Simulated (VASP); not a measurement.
Level of theory: PBE GGA, VASP's PBE PAW potentials (set 64) (plane waves; VASP).

VASP ran on this input.

POSCAR:
```
SrTe
1.0
  0.0000000000   3.3944270000   3.3944270000
  3.3944270000   0.0000000000   3.3944270000
  3.3944270000   3.3944270000   0.0000000000
Sr Te
1 1
Cartesian
  0.0000000000   0.0000000000   0.0000000000
  3.3944270000   3.3944270000   3.3944270000
```

**INCAR**
```
SYSTEM = SrTe
PREC = Accurate
ENCUT = 300
EDIFF = 1E-6
NELM = 100
ALGO = Normal
LREAL = .FALSE.
LASPH = .TRUE.
ISMEAR = 0
SIGMA = 0.01
GGA = PE
LMAXMIX = 4
LWAVE = .FALSE.
LCHARG = .FALSE.
ISIF = 2
```

KPOINTS:
```
Automatic mesh
0
Gamma
9 9 9
0 0 0
```

POTCAR, in this order: Sr_sv Te (PBE.64 set). Program: vasp_std.

What VASP printed:

OUTCAR:
```
 ion  position               nearest neighbor table
   1  0.000  0.000  0.000-   2 3.39   2 3.39   2 3.39   2 3.39   2 3.39   2 3.39
   2  0.500  0.500  0.500-   1 3.39   1 3.39   1 3.39   1 3.39   1 3.39   1 3.39
  LATTYP: Found a face centered cubic cell.
 ALAT       =     6.7888540000
 Subroutine PRICEL returns:
 Original cell was already a primitive cell.
 Subroutine GETGRP returns: Found 48 space group operations
The static configuration has the point symmetry O_h .
The dynamic configuration has the point symmetry O_h .
 Subroutine INISYM returns: Found 48 space group operations
 Subroutine IBZKPT returns following result:
 Found     35 irreducible k-points:

 Following reciprocal coordinates:
            Coordinates               Weight
  0.000000  0.000000  0.000000      1.000000
  0.111111  0.000000  0.000000      8.000000
  0.222222  0.000000  0.000000      8.000000
  0.333333  0.000000  0.000000      8.000000
  0.444444  0.000000  0.000000      8.000000
  0.111111  0.111111  0.000000      6.000000
  0.222222  0.111111  0.000000     24.000000
  0.333333  0.111111  0.000000     24.000000
  0.444444  0.111111  0.000000     24.000000
 -0.444444  0.111111  0.000000     24.000000
 -0.333333  0.111111  0.000000     24.000000
 -0.222222  0.111111  0.000000     24.000000
 -0.111111  0.111111  0.000000     12.000000
  0.222222  0.222222  0.000000      6.000000
  0.333333  0.222222  0.000000     24.000000
  0.444444  0.222222  0.000000     24.000000
 -0.444444  0.222222  0.000000     24.000000
 -0.333333  0.222222  0.000000     24.000000
 -0.222222  0.222222  0.000000     12.000000
  0.333333  0.333333  0.000000      6.000000
  0.444444  0.333333  0.000000     24.000000
 -0.444444  0.333333  0.000000     24.000000
 -0.333333  0.333333  0.000000     12.000000
  0.444444  0.444444  0.000000      6.000000
...
```

**OSZICAR**
```
       N       E                     dE             d eps       ncg     rms          rms(c)
DAV:   1     0.506193487049E+02    0.50619E+02   -0.51819E+03   856   0.749E+02
DAV:   2    -0.539386096365E+01   -0.56013E+02   -0.53089E+02  1064   0.166E+02
DAV:   3    -0.824083740691E+01   -0.28470E+01   -0.28340E+01  1172   0.345E+01
DAV:   4    -0.836757961785E+01   -0.12674E+00   -0.12664E+00  1276   0.694E+00
DAV:   5    -0.836923312923E+01   -0.16535E-02   -0.16534E-02  1120   0.813E-01    0.137E+01
DAV:   6    -0.825682951492E+01    0.11240E+00   -0.22478E-01  1036   0.258E+00    0.830E+00
DAV:   7    -0.826271938263E+01   -0.58899E-02   -0.24508E-01  1172   0.301E+00    0.100E+00
DAV:   8    -0.826209350570E+01    0.62588E-03   -0.30154E-02  1016   0.823E-01    0.273E-01
DAV:   9    -0.826239600007E+01   -0.30249E-03   -0.10510E-03  1128   0.245E-01    0.829E-02
DAV:  10    -0.826262763882E+01   -0.23164E-03   -0.17954E-04  1012   0.907E-02    0.217E-02
DAV:  11    -0.826266793265E+01   -0.40294E-04   -0.42088E-05  1064   0.429E-02    0.295E-02
DAV:  12    -0.826266763076E+01    0.30190E-06   -0.21666E-06  1164   0.783E-03
   1 F= -.82626676E+01 E0= -.82626676E+01  d E =-.339307E-83
```

OUTCAR:
```
------------------------ aborting loop because EDIFF is reached ----------------------------------------
  FORCE on cell =-STRESS in cart. coord.  units (eV):
  Direction    XX          YY          ZZ          XY          YZ          ZX
  --------------------------------------------------------------------------------------
  Total       -0.4479695     -0.4479695     -0.4479695      0.0000000     -0.0000000     -0.0000000
  in kB       -9.1754980     -9.1754980     -9.1754980      0.0000000     -0.0000000     -0.0000000
  external PRESSURE =      -9.1754980 kB  Pullay stress =       0.0000000 kB
  volume of cell :       78.22
      direct lattice vectors                 reciprocal lattice vectors
     0.000000000  3.394427000  3.394427000    -0.147300266  0.147300266  0.147300266
     3.394427000  0.000000000  3.394427000     0.147300266 -0.147300266  0.147300266
     3.394427000  3.394427000  0.000000000     0.147300266  0.147300266 -0.147300266
 POSITION                                       TOTAL-FORCE (eV/Angst)
 -----------------------------------------------------------------------------------
      0.00000      0.00000      0.00000         0.000000      0.000000     -0.000000
      3.39443      3.39443      3.39443         0.000000      0.000000      0.000000
 -----------------------------------------------------------------------------------
    total drift:                                0.000000      0.000000      0.000000
  FREE ENERGIE OF THE ION-ELECTRON SYSTEM (eV)
  ---------------------------------------------------
  free  energy   TOTEN  =        -8.2626676308 eV

  energy  without entropy=       -8.2626676308  energy(sigma->0) =       -8.26266763
```
(Selected blocks of OUTCAR.)

At this cut-off the stress carries a Pulay error, which pulls relaxed volumes low.

The structure comes from a computed database's SrTe entry; how it stands against other phases isn't given here. The cell was not relaxed at this level.
